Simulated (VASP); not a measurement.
All values below come from PBEsol GGA, VASP's PBE PAW potentials (set 64) (plane waves; VASP).

VASP input:

File POSCAR:
```
ZrS2
1
    1.6836387952    -2.9161480200     0.0000000000
    1.6836387952     2.9161480200    -0.0000000000
    0.0000000000     0.0000000000     5.1585311441
Zr S
1 2
Direct
  0.0000000000   0.0000000000   1.0000000000
  0.3333330000   0.6666670000   0.2946293203
  0.6666670000   0.3333330000   0.7053706797
```

### INCAR
```
# general
SYSTEM  = ZrS2
PREC    = Accurate
ENCUT   = 500   # plane-wave cut-off (eV)
LREAL   = .FALSE.   # projection in real space or not
LASPH   = .TRUE.   # aspherical one-centre terms

# electronic loop
EDIFF   = 1E-6   # SCF stop (eV)
NELM    = 100
ALGO    = Normal   # blocked Davidson
LMAXMIX = 4   # l cut-off of mixed one-centre charges

# smearing
ISMEAR  = 1
SIGMA   = 0.1   # width (eV)

# functional
GGA     = PS   # PBEsol

# ions
IBRION  = 2
NSW     = 40   # most ionic steps
ISIF    = 3
EDIFFG  = -0.02   # ionic stop
PSTRESS = 300   # kbar

# output
LWAVE   = .FALSE.
LCHARG  = .FALSE.
```

KPOINTS:
```
Automatic mesh
0
Gamma
10 10 6
0 0 0
```

POTCAR, in this order: Zr_sv S (PBE.64 set). Program: vasp_std.

Output of the run:

File OUTCAR:
```
 ion  position               nearest neighbor table
   1  0.000  0.000  0.000-   2 2.47   3 2.47   3 2.47   2 2.47   3 2.47   2 2.47
   2  0.333  0.667  0.295-   1 2.47   1 2.47   1 2.47
   3  0.667  0.333  0.705-   1 2.47   1 2.47   1 2.47
  LATTYP: Found a hexagonal cell.
 ALAT       =     3.3672776641
 C/A-ratio  =     1.5319589469
 Subroutine PRICEL returns:
 Original cell was already a primitive cell.
 Subroutine GETGRP returns: Found 12 space group operations
The static configuration has the point symmetry D_3d.
The dynamic configuration has the point symmetry D_3d.
 Subroutine INISYM returns: Found 12 space group operations
 Subroutine IBZKPT returns following result:
 Found     72 irreducible k-points:

 Following reciprocal coordinates:
            Coordinates               Weight
  0.000000  0.000000  0.000000      1.000000
  0.100000  0.000000  0.000000      6.000000
  0.200000  0.000000  0.000000      6.000000
  0.300000  0.000000  0.000000      6.000000
  0.400000  0.000000  0.000000      6.000000
  0.500000  0.000000  0.000000      3.000000
  0.100000  0.100000  0.000000      6.000000
...
```

**OSZICAR**
```
...
DAV:   6    -0.201392490067E+02   -0.12298E-01   -0.29723E-02  3888   0.103E+00    0.192E-01
DAV:   7    -0.201394989851E+02   -0.24998E-03   -0.73394E-04  2968   0.254E-01    0.441E-02
DAV:   8    -0.201394784803E+02    0.20505E-04   -0.41738E-05  2984   0.591E-02    0.172E-02
DAV:   9    -0.201394767609E+02    0.17194E-05   -0.30818E-06  2408   0.139E-02    0.850E-03
DAV:  10    -0.201394775211E+02   -0.76023E-06   -0.27150E-06  2168   0.149E-02
   2 F= -.12031629E+02 E0= -.12031891E+02  d E =0.324199E+00
       N       E                     dE             d eps       ncg     rms          rms(c)
DAV:   1    -0.226161975070E+02   -0.24767E+01   -0.45659E+01  2688   0.690E+01    0.165E+01
DAV:   2    -0.218110257990E+02    0.80517E+00   -0.40443E+00  3088   0.188E+01    0.627E+00
DAV:   3    -0.214366369222E+02    0.37439E+00   -0.14325E+00  3448   0.926E+00    0.162E+00
DAV:   4    -0.214602413054E+02   -0.23604E-01   -0.84904E-02  2952   0.182E+00    0.884E-01
DAV:   5    -0.214788705778E+02   -0.18629E-01   -0.49532E-02  3800   0.108E+00    0.345E-01
DAV:   6    -0.214802835112E+02   -0.14129E-02   -0.26395E-03  3640   0.350E-01    0.195E-01
DAV:   7    -0.214806527868E+02   -0.36928E-03   -0.71392E-04  4000   0.213E-01    0.564E-02
DAV:   8    -0.214806372978E+02    0.15489E-04   -0.55371E-05  3024   0.661E-02    0.215E-02
DAV:   9    -0.214806409911E+02   -0.36933E-05   -0.10754E-05  3072   0.240E-02    0.807E-03
DAV:  10    -0.214806401382E+02    0.85286E-06   -0.10464E-06  1424   0.112E-02
   3 F= -.12434667E+02 E0= -.12434890E+02  d E =-.788385E-01
       N       E                     dE             d eps       ncg     rms          rms(c)
DAV:   1    -0.214652686997E+02    0.15372E-01   -0.12365E-02  2616   0.109E+00    0.271E-01
DAV:   2    -0.214649953636E+02    0.27334E-03   -0.86166E-04  2552   0.296E-01    0.875E-02
DAV:   3    -0.214649130846E+02    0.82279E-04   -0.33787E-04  3392   0.143E-01    0.305E-02
DAV:   4    -0.214649210577E+02   -0.79731E-05   -0.22845E-05  2936   0.305E-02    0.152E-02
DAV:   5    -0.214649275706E+02   -0.65129E-05   -0.11860E-05  3568   0.180E-02    0.632E-03
DAV:   6    -0.214649291011E+02   -0.15306E-05   -0.66491E-07  1344   0.680E-03    0.117E-03
DAV:   7    -0.214649292636E+02   -0.16249E-06   -0.26639E-07  1192   0.400E-03
   4 F= -.12434789E+02 E0= -.12435015E+02  d E =-.789603E-01
       N       E                     dE             d eps       ncg     rms          rms(c)
DAV:   1    -0.213912596311E+02    0.73669E-01   -0.25885E+00  2304   0.121E+01    0.124E+00
DAV:   2    -0.213824703940E+02    0.87892E-02   -0.14704E-01  3128   0.300E+00    0.619E-01
DAV:   3    -0.213768271354E+02    0.56433E-02   -0.14268E-02  3304   0.100E+00    0.406E-01
DAV:   4    -0.213763732694E+02    0.45387E-03   -0.35863E-03  3592   0.365E-01    0.248E-01
DAV:   5    -0.213764587280E+02   -0.85459E-04   -0.54443E-04  3720   0.149E-01    0.161E-01
DAV:   6    -0.213765633202E+02   -0.10459E-03   -0.33220E-04  3752   0.102E-01    0.132E-02
DAV:   7    -0.213765678076E+02   -0.44874E-05   -0.20476E-05  3560   0.346E-02    0.588E-03
DAV:   8    -0.213765683382E+02   -0.53054E-06   -0.18687E-06  2208   0.121E-02
   5 F= -.12463704E+02 E0= -.12464016E+02  d E =-.289158E-01
       N       E                     dE             d eps       ncg     rms          rms(c)
DAV:   1    -0.213114521989E+02    0.65116E-01   -0.11477E+00  2320   0.807E+00    0.834E-01
DAV:   2    -0.213076110228E+02    0.38412E-02   -0.65430E-02  3144   0.199E+00    0.437E-01
DAV:   3    -0.213050851335E+02    0.25259E-02   -0.61971E-03  3240   0.663E-01    0.278E-01
DAV:   4    -0.213048421386E+02    0.24299E-03   -0.18483E-03  3584   0.259E-01    0.163E-01
DAV:   5    -0.213048835266E+02   -0.41388E-04   -0.24010E-04  3736   0.989E-02    0.109E-01
DAV:   6    -0.213049352829E+02   -0.51756E-04   -0.15468E-04  3752   0.690E-02    0.889E-03
DAV:   7    -0.213049371992E+02   -0.19163E-05   -0.96602E-06  3536   0.240E-02    0.421E-03
DAV:   8    -0.213049374920E+02   -0.29274E-06   -0.69278E-07  1512   0.779E-03
   6 F= -.12469402E+02 E0= -.12469376E+02  d E =-.346135E-01
       N       E                     dE             d eps       ncg     rms          rms(c)
DAV:   1    -0.213001994070E+02    0.47378E-02   -0.44214E-03  2304   0.501E-01    0.517E-02
DAV:   2    -0.213001842852E+02    0.15122E-04   -0.25526E-04  3200   0.123E-01    0.289E-02
DAV:   3    -0.213001743090E+02    0.99762E-05   -0.21883E-05  3120   0.397E-02    0.180E-02
DAV:   4    -0.213001732410E+02    0.10680E-05   -0.82229E-06  3448   0.174E-02    0.998E-03
DAV:   5    -0.213001737254E+02   -0.48441E-06   -0.69977E-07  1376   0.629E-03
   7 F= -.12469422E+02 E0= -.12469372E+02  d E =-.346334E-01
       N       E                     dE             d eps       ncg     rms          rms(c)
DAV:   1    -0.212962140958E+02    0.39591E-02   -0.29924E-03  2304   0.413E-01    0.430E-02
DAV:   2    -0.212962028496E+02    0.11246E-04   -0.17004E-04  3216   0.999E-02    0.236E-02
DAV:   3    -0.212961960087E+02    0.68409E-05   -0.15648E-05  3168   0.332E-02    0.147E-02
DAV:   4    -0.212961953558E+02    0.65289E-06   -0.53143E-06  2904   0.141E-02
   8 F= -.12469410E+02 E0= -.12469342E+02  d E =-.346219E-01
       N       E                     dE             d eps       ncg     rms          rms(c)
DAV:   1    -0.212843876929E+02    0.11808E-01   -0.11743E-01  2312   0.292E+00    0.362E-01
DAV:   2    -0.212829177988E+02    0.14699E-02   -0.86865E-03  2968   0.571E-01    0.167E-01
DAV:   3    -0.212826275487E+02    0.29025E-03   -0.80271E-04  2856   0.236E-01    0.577E-02
DAV:   4    -0.212825701390E+02    0.57410E-04   -0.21886E-04  3624   0.105E-01    0.405E-02
DAV:   5    -0.212825732689E+02   -0.31299E-05   -0.14477E-05  2848   0.304E-02    0.127E-02
DAV:   6    -0.212825746581E+02   -0.13892E-05   -0.45243E-06  3160   0.156E-02    0.438E-03
DAV:   7    -0.212825750905E+02   -0.43233E-06   -0.41997E-07  1320   0.519E-03
   9 F= -.12469920E+02 E0= -.12469768E+02  d E =-.509563E-03
       N       E                     dE             d eps       ncg     rms          rms(c)
DAV:   1    -0.212823827821E+02    0.19188E-03   -0.22067E-05  2328   0.402E-02    0.494E-03
DAV:   2    -0.212823824735E+02    0.30855E-06   -0.15061E-06  2032   0.754E-03
  10 F= -.12469920E+02 E0= -.12469768E+02  d E =-.509750E-03
       N       E                     dE             d eps       ncg     rms          rms(c)
DAV:   1    -0.213038785054E+02   -0.21496E-01   -0.27005E-02  2568   0.162E+00    0.365E-01
DAV:   2    -0.213033473450E+02    0.53116E-03   -0.21603E-03  2592   0.453E-01    0.124E-01
DAV:   3    -0.213031996750E+02    0.14767E-03   -0.58425E-04  3416   0.171E-01    0.318E-02
DAV:   4    -0.213032051934E+02   -0.55184E-05   -0.43088E-05  3704   0.440E-02    0.253E-02
DAV:   5    -0.213032099841E+02   -0.47907E-05   -0.11145E-05  3512   0.190E-02    0.112E-02
DAV:   6    -0.213032105364E+02   -0.55238E-06   -0.76944E-06  3664   0.166E-02
  11 F= -.12469832E+02 E0= -.12469667E+02  d E =0.886634E-04
       N       E                     dE             d eps       ncg     rms          rms(c)
DAV:   1    -0.212893282500E+02    0.13882E-01   -0.12651E-02  2560   0.111E+00    0.251E-01
DAV:   2    -0.212890721539E+02    0.25610E-03   -0.10056E-03  2584   0.310E-01    0.846E-02
DAV:   3    -0.212890011852E+02    0.70969E-04   -0.27708E-04  3416   0.118E-01    0.221E-02
DAV:   4    -0.212890061147E+02   -0.49295E-05   -0.19745E-05  3696   0.298E-02    0.173E-02
DAV:   5    -0.212890112434E+02   -0.51286E-05   -0.52911E-06  2984   0.131E-02    0.747E-03
DAV:   6    -0.212890139137E+02   -0.26703E-05   -0.37457E-06  3128   0.114E-02    0.160E-03
DAV:   7    -0.212890140827E+02   -0.16906E-06   -0.18019E-07  1200   0.355E-03
  12 F= -.12469945E+02 E0= -.12469788E+02  d E =-.244497E-04
```

### OUTCAR
```
------------------------ aborting loop because EDIFF is reached ----------------------------------------
  FORCE on cell =-STRESS in cart. coord.  units (eV):
  Direction    XX          YY          ZZ          XY          YZ          ZX
  --------------------------------------------------------------------------------------
  Total        8.8214240      8.8214251      8.8202909      0.0000000      0.0000000      0.0000000
  in kB      300.0800966    300.0801351    300.0415511      0.0000000      0.0000000      0.0000000
  external PRESSURE =       0.0672609 kB  Pullay stress =     300.0000000 kB
  volume of cell :       47.10
      direct lattice vectors                 reciprocal lattice vectors
     1.633384177 -2.829104565  0.000000000     0.306112920 -0.176734365 -0.000000000
     1.633384177  2.829104565  0.000000000     0.306112920  0.176734365  0.000000000
     0.000000000 -0.000000000  5.096179866    -0.000000000  0.000000000  0.196225413
 POSITION                                       TOTAL-FORCE (eV/Angst)
 -----------------------------------------------------------------------------------
      0.00000     -0.00000      0.00000        -0.000000     -0.000000      0.000000
      1.63338      0.94304      1.55049         0.000000     -0.000000     -0.006175
      1.63338     -0.94304      3.54569        -0.000000      0.000000      0.006175
 -----------------------------------------------------------------------------------
    total drift:                                0.000000     -0.000000      0.000000
  FREE ENERGIE OF THE ION-ELECTRON SYSTEM (eV)
  ---------------------------------------------------
  free  energy   TOTEN  =       -21.2890140827 eV

  energy  without entropy=      -21.2885446548  energy(sigma->0) =      -21.28885761
  enthalpy is  TOTEN    =       -12.4699446985 eV   P V=        8.8190693842

 reached required accuracy - stopping structural energy minimisation
```
(Selected blocks of OUTCAR.)

CONTCAR:
```
ZrS2
   1.00000000000000
     1.6333841773312989   -2.8291045653567322    0.0000000000000000
     1.6333841773312989    2.8291045653567322    0.0000000000000000
     0.0000000000000000   -0.0000000000000000    5.0961798656349027
  Zr              S
     1     2
Direct
     0.0000000000000000    0.0000000000000000    0.0000000000000000
     0.3333330000000032    0.6666669999999968    0.3042463295960002
     0.6666669999999968    0.3333330000000032    0.6957536704039996
```

Energy and stress use the plane-wave basis of the starting cell. Without a dispersion term in the relaxation, distances and binding between the weakly bound layers, chains or molecules are unreliable, and so is what depends on them.

The compound is ZrS2 in the 1T layered structure. This run relaxes it under an external pressure of 30 GPa. Symmetry was kept, so distortions that lower it aren't found.
